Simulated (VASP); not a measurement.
# SbRu (P1) in VASP: notebook, part 2 of 2

VASP 6.6.1. Earlier steps stand in the parts before.

### 3 Single point, PBE

File INCAR:

```
SYSTEM = SbRu
PREC     = Accurate       ! precision mode
ENCUT    = 400            ! plane-wave cutoff, eV
EDIFF    = 1E-6           ! SCF threshold, eV
ISMEAR   = -1             ! smearing method
SIGMA    = 0.1            ! smearing width, eV
LREAL    = .False.        ! projectors in reciprocal space
LASPH    = .True.         ! aspherical terms in the spheres
NELM     = 120            ! most SCF steps
ALGO     = Normal         ! electronic algorithm
ISIF     = 2              ! what is computed and relaxed
LWAVE    = .False.        ! write WAVECAR
LCHARG   = .True.         ! write CHGCAR
GGA      = PE             ! functional
LELF     = .True.         ! ELF
LVHAR    = .True.       
NBANDS   = 48             ! bands
GGA_COMPAT= .False.
```

File KPOINTS:

```
Automatic mesh
0
Gamma
  3 4 2
  0 0 0
```

File POSCAR:

```
SbRu
1.0
    6.0531290000      0.0509720000     -0.0920950000
    0.0316590000      3.8528770000      0.0407420000
   -0.1016570000      0.0724060000      6.6155630000
Ru Sb
4 4
Direct
    0.0364018587      0.2455452340      0.2000930874
    0.5539741531      0.7201682893      0.7000385535
    0.5249633263      0.2123101875      0.2963225588
    0.0198729446      0.7558962906      0.7635914694
    0.1874816455      0.2954999102      0.5273303066
    0.2908888388      0.7387730942      0.0545804362
    0.7159725290      0.1671885790      0.9103170649
    0.7669447023      0.7150660908      0.4430240555
```

Potentials or basis: VASP PAW PBE potentials, release 64 (Ru_pv, Sb).

Launch:

```
> cat potpaw_PBE.64/Ru_pv/POTCAR potpaw_PBE.64/Sb/POTCAR > POTCAR
> mpirun -np 1 vasp_std > vasp.out
```

OUTCAR:

```text
SYSTEM = SbRu
   PREC = Accurate
   ENCUT = 400
   EDIFF = 1E-6
   ISMEAR = -1
   LREAL = .False.
   LASPH = .True.
   NELM = 120
   ISIF = 2
   GGA = PE

 ion  position               nearest neighbor table
   1  0.036  0.246  0.200-   5 2.34   6 2.65   6 2.68   7 2.71   8 2.95   3 3.01   8 3.09   3 3.18

   2  0.554  0.720  0.700-   8 2.17   7 2.44   7 2.68   4 2.85   6 2.88   5 2.99   3 3.24   5 3.27
                             4 3.27   3 3.35
   3  0.525  0.212  0.296-   8 2.55   5 2.61   8 2.63   6 2.82   7 2.84   6 2.88   1 3.01   1 3.18
                             2 3.24   2 3.35
   4  0.020  0.756  0.764-   6 2.49   8 2.59   5 2.60   7 2.63   5 2.80   2 2.85   7 3.10   2 3.27

   5  0.187  0.295  0.527-   1 2.34   4 2.60   3 2.61   4 2.80   2 2.99   8 3.02   2 3.27   8 3.46
                             6 3.61
   6  0.291  0.739  0.055-   4 2.49   1 2.65   1 2.68   3 2.82   2 2.88   3 2.88   7 3.24   7 3.53
                             5 3.61
   7  0.716  0.167  0.910-   2 2.44   4 2.63   2 2.68   1 2.71   3 2.84   4 3.10   6 3.24   6 3.53
                             8 3.60   8 3.73
   8  0.767  0.715  0.443-   2 2.17   3 2.55   4 2.59   3 2.63   1 2.95   5 3.02   1 3.09   5 3.46
                             7 3.60   7 3.73

  LATTYP: Found a triclinic cell.
 ALAT       =     7.7278161600
 B/A-ratio  =     1.1780229374
 C/A-ratio  =     0.4986172532
 COS(alpha) =     0.0045901042
 COS(beta)  =     0.5169295216
 COS(gamma) =     0.6419735753

  Lattice vectors:

 A1 = (   0.0699980000,  -3.9252830000,  -6.6563050000)
 A2 = (   6.1547860000,  -0.0214340000,  -6.7076580000)
 A3 = (  -0.0316590000,  -3.8528770000,  -0.0407420000)

Analysis of symmetry for initial positions (statically):
=====================================================================
 Subroutine PRICEL returns:
 Original cell was already a primitive cell.

[... 143 lines left out ...]
  volume/ion in A,a.u.               =      19.28       130.09
  Fermi-wavevector in a.u.,A,eV,Ry     =   1.293093  2.443591 22.750159  1.672089
  Thomas-Fermi vector in A             =   2.424760
   LORBIT       =      0    0 simple, 1 ext, 2 COOP (PROOUT), +10 PAW based schemes
   GGA     = PE    functional components
   LHFCALC =     F    Hartree Fock is set to
   AEXX    =    0.0000 exact exchange contribution
   IVDW    =     0    specifies the selected vdW correction
   LEPSILON=     F    determine dielectric tensor
   LRPA    =     F    only Hartree local field effects (RPA)
 non-spin polarized calculation
  energy-cutoff  :      400.00
  volume of cell :      154.22
 maximum number of plane-waves:      2820
   NGX = 19   NGY = 13   NGZ = 21

 number of electron      75.9999998 magnetization

 Free energy of the ion-electron system (eV)
  ---------------------------------------------------
  ext. energy  EPLUGINS =         0.00000000
  ---------------------------------------------------
  free energy    TOTEN  =       -51.01255804 eV

  energy without entropy =      -50.82028728  energy(sigma->0) =      -50.91642266

 E-fermi :  10.0634     XC(G=0): -11.6935

 val. band max:       10.0351985664   @ k =   0.3333   0.2500   0.5000
 cond. band min:      10.1918105451   @ k =   0.3333  -0.0000   0.5000
 fundamental gap:      0.1566119788
 Fermi energy:        10.0633671694

 k-point     1 :       0.0000    0.0000    0.0000
  band No.  band energies     occupation
      1     -32.2720      2.00000
      2     -32.1407      2.00000
      3     -32.1136      2.00000
      4     -32.0475      2.00000
      5     -32.0249      2.00000
      6     -31.9295      2.00000
[... 703 lines left out ...]
     47      13.8955      0.00000
     48      14.0488      0.00000

------------------------ aborting loop because EDIFF is reached ----------------------------------------

  FORCE on cell =-STRESS in cart. coord.  units (eV):
  Direction    XX          YY          ZZ          XY          YZ          ZX
  --------------------------------------------------------------------------------------
  -------------------------------------------------------------------------------------
  Total        8.0905369      0.2045054     20.0096266     -1.1440531      3.0547361     -1.7376275
  in kB       84.0502704      2.1245480    207.8742796    -11.8852405     31.7347780    -18.0517149
  external PRESSURE =      98.0163660 kB  Pullay stress =       0.0000000 kB

 VOLUME and BASIS-vectors are now :
 -----------------------------------------------------------------------------
  energy-cutoff  :      400.00
  volume of cell :      154.22
      direct lattice vectors                 reciprocal lattice vectors
     6.053129000  0.050972000 -0.092095000     0.165254342 -0.001384904  0.002554512
     0.031659000  3.852877000  0.040742000    -0.002229739  0.259595036 -0.002875478
    -0.101657000  0.072406000  6.615563000     0.002314231 -0.001617997  0.151211985

 POSITION                                       TOTAL-FORCE (eV/Angst)
 -----------------------------------------------------------------------------------
      0.20778      0.96240      1.33038        -1.744260     -0.500478     -3.183041
      3.30491      2.85364      4.60947        -7.328909     -1.332472      5.562591
      3.15427      0.86622      1.92064        -0.309298      0.501366     -1.185028
      0.06660      2.96868      5.08055         0.627994      0.118348     -0.104438
      1.09060      1.18626      3.48336         1.968369     -0.865452      4.293699
      1.77863      2.86518      0.36439         1.081308     -0.061295      1.332331
      4.24663      0.74656      5.96313         0.460006      2.358148      1.151503
      4.62002      2.82623      2.88935         5.244790     -0.218165     -7.867617
 -----------------------------------------------------------------------------------
    total drift:                               -0.000424      0.000071      0.000285

  FREE ENERGIE OF THE ION-ELECTRON SYSTEM (eV)
  ---------------------------------------------------
  free  energy   TOTEN  =       -51.0125580418 eV

  energy  without entropy=      -50.8202872753  energy(sigma->0) =      -50.91642266
```

OSZICAR:

```text
N       E                     dE             d eps       ncg     rms          rms(c)
DAV:   1     0.629496526514E+03    0.62950E+03   -0.35768E+04  1632   0.123E+03
DAV:   2    -0.182824157748E+02   -0.64778E+03   -0.62165E+03  1480   0.369E+02
DAV:   3    -0.511783838817E+02   -0.32896E+02   -0.31524E+02  1592   0.782E+01
DAV:   4    -0.519961692263E+02   -0.81779E+00   -0.81624E+00  1496   0.130E+01
DAV:   5    -0.520174368810E+02   -0.21268E-01   -0.21266E-01  1920   0.213E+00    0.193E+01
DAV:   6    -0.515889374032E+02    0.42850E+00   -0.48202E+00  1480   0.133E+01    0.997E+00
DAV:   7    -0.521342734247E+02   -0.54534E+00   -0.11868E+01  1488   0.184E+01    0.103E+01
DAV:   8    -0.512123504631E+02    0.92192E+00   -0.47708E+00  1536   0.118E+01    0.501E+00
DAV:   9    -0.510554533477E+02    0.15690E+00   -0.20713E+00  1496   0.593E+00    0.236E+00
DAV:  10    -0.510136796331E+02    0.41774E-01   -0.17934E-01  1464   0.270E+00    0.570E-01
DAV:  11    -0.510124582084E+02    0.12214E-02   -0.10275E-02  1536   0.548E-01    0.282E-01
DAV:  12    -0.510125309838E+02   -0.72775E-04   -0.14843E-03  1632   0.226E-01    0.895E-02
DAV:  13    -0.510125715117E+02   -0.40528E-04   -0.32043E-04  1528   0.130E-01    0.525E-02
DAV:  14    -0.510125616542E+02    0.98575E-05   -0.24088E-04  1536   0.114E-01    0.336E-02
DAV:  15    -0.510125592777E+02    0.23765E-05   -0.42193E-05  1512   0.464E-02    0.835E-03
DAV:  16    -0.510125582242E+02    0.10535E-05   -0.37125E-06  1216   0.117E-02    0.330E-03
DAV:  17    -0.510125580418E+02    0.18238E-06   -0.59023E-07   728   0.615E-03
   1 F= -.51012558E+02 E0= -.50916423E+02  d E =-.192271E+00
```

stdout:

```text
POSCAR found type information on POSCAR RuSb
 POSCAR found :  2 types and       8 ions
 scaLAPACK will be used
 LDA part: xc-table for (Slater+PW92), standard interpolation
 POSCAR, INCAR and KPOINTS ok, starting setup
 FFT: planning ... GRIDC
 FFT: planning ... GRID_SOFT
 FFT: planning ... GRID
 WAVECAR not read
 entering main loop
```

It took 2 min on 1 thread of Intel Xeon 8481C, shared host; peak memory 0.23 GiB.

What came out:

```yaml
Free_energy: -51.0126 eV
Pressure: 9.8 GPa
Largest_force: 9.458 eV/Å
Band_gap_on_the_k_mesh: zero (bands 38 and 39 overlap by 0.32 eV)
```

Forces in eV/Å, atoms in the order of the input:
```
Ru  -1.744 -0.500 -3.183
Ru  -7.329 -1.332  5.563
Ru  -0.309  0.501 -1.185
Ru   0.628  0.118 -0.104
Sb   1.968 -0.865  4.294
Sb   1.081 -0.061  1.332
Sb   0.460  2.358  1.152
Sb   5.245 -0.218 -7.868
```

Caveat: the k points lie up to 0.48 Å⁻¹ apart; spin-orbit coupling is left out, which moves the levels of the heavy elements; forces of over 1 eV/Å act on the atoms, so gaps and moduli don't describe the material at rest.

### 4 Single point, PBE

File INCAR:

```
  PREC = Accurate
  ENCUT = 400
  EDIFF = 1E-6
  ISMEAR = -1
  SIGMA = 0.1
  LREAL = False
  LASPH = True
  NELM = 120
  ALGO = Normal
  ISIF = 2
  LWAVE = False
  LCHARG = False
  GGA = PE
  NBANDS = 48
  GGA_COMPAT = False
```

File KPOINTS:

```
regular mesh
0
Gamma
  3 4 2
```

File POSCAR:

```
SbRu
1.0
    6.0531290000      0.0509720000     -0.0920950000
    0.0316590000      3.8528770000      0.0407420000
   -0.1016570000      0.0724060000      6.6155630000
Ru Sb
4 4
Direct
    0.0346792482      0.2457076519      0.1977317976
    0.5458414608      0.7148614825      0.7025937751
    0.5231737304      0.2169006682      0.2940666906
    0.0234538815      0.7575601795      0.7627312246
    0.1919107742      0.2897437350      0.5292372370
    0.2944273880      0.7365630588      0.0568264920
    0.7128640766      0.1709947916      0.9125071513
    0.7686295464      0.7191926440      0.4395439347
```

Launch:

```
> cat potpaw_PBE.64/Ru_pv/POTCAR potpaw_PBE.64/Sb/POTCAR > POTCAR
> mpirun -np 1 vasp_std > vasp.out
```

It took 87 s on 1 thread of Intel Xeon 8481C, shared host; peak memory 0.24 GiB.

Results (log left out):

```yaml
Free_energy: -51.9153 eV
Pressure: 6.7 GPa
Largest_force: 7.006 eV/Å
Band_gap_on_the_k_mesh: zero (bands 38 and 39 overlap by 0.32 eV)
```

Forces on the atoms (eV/Å):
```
Ru  -1.488 -0.420 -2.522
Ru  -5.340 -1.009  3.767
Ru  -0.165  0.402 -1.061
Ru   0.174  0.127 -0.061
Sb   1.462 -0.814  3.791
Sb   0.866  0.007  1.141
Sb   0.479  1.842  0.689
Sb   4.011 -0.135 -5.742
```

Stress tensor (GPa, compression positive):
```
 5.22 -0.95 -0.45
-0.95 -0.82  1.91
-0.45  1.91 15.61
```

Levels at points of the mesh, in eV from the Fermi level:
| k point | band 35 | band 36 | band 37 | band 38 | band 39 | band 40 | band 41 | band 42 |
| --- | --- | --- | --- | --- | --- | --- | --- | --- |
| (0.00, 0.00, 0.00) | -0.74 | -0.61 | -0.43 | -0.37 | -0.20 | 1.10 | 1.54 | 2.49 |
| (0.00, 0.50, 0.00) | -0.63 | -0.59 | -0.55 | -0.19 | -0.15 | 0.19 | 1.14 | 1.21 |
| (0.00, 0.00, 0.50) | -0.77 | -0.72 | -0.49 | -0.24 | 1.21 | 1.44 | 1.72 | 2.09 |
| (0.00, 0.50, 0.50) | -0.77 | -0.58 | -0.48 | -0.39 | -0.17 | -0.12 | 1.10 | 1.47 |

Caveat: the k points lie up to 0.48 Å⁻¹ apart; spin-orbit coupling is left out, which moves the levels of the heavy elements; forces of over 1 eV/Å act on the atoms, so gaps and moduli don't describe the material at rest.

### 5 The runs side by side

```csv
cell,gap on the mesh (eV),pressure (GPa),largest force (eV/Å)
"as given, atomic positions A",none,12.0,10.69
"as given, atomic positions B",none,9.8,9.46
"as given, atomic positions C",none,6.7,7.01
```

Alike in all rows: task single point; level PBE; potentials or basis VASP PAW PBE potentials, release 64 (Ru_pv, Sb); no spin polarisation; k mesh 3 × 4 × 2; cutoff (eV) 400; smearing fermi-dirac 0.1 eV.

Caveats: all runs use coarse meshes; spin-orbit coupling is left out, which moves the levels of the heavy elements; forces of over 1 eV/Å act on the atoms, so gaps and moduli don't describe the material at rest.

Absolute energies hang on the potentials; compare differences alone.

The gap in the log of VASP goes by the Fermi energy; the results here count the filled bands.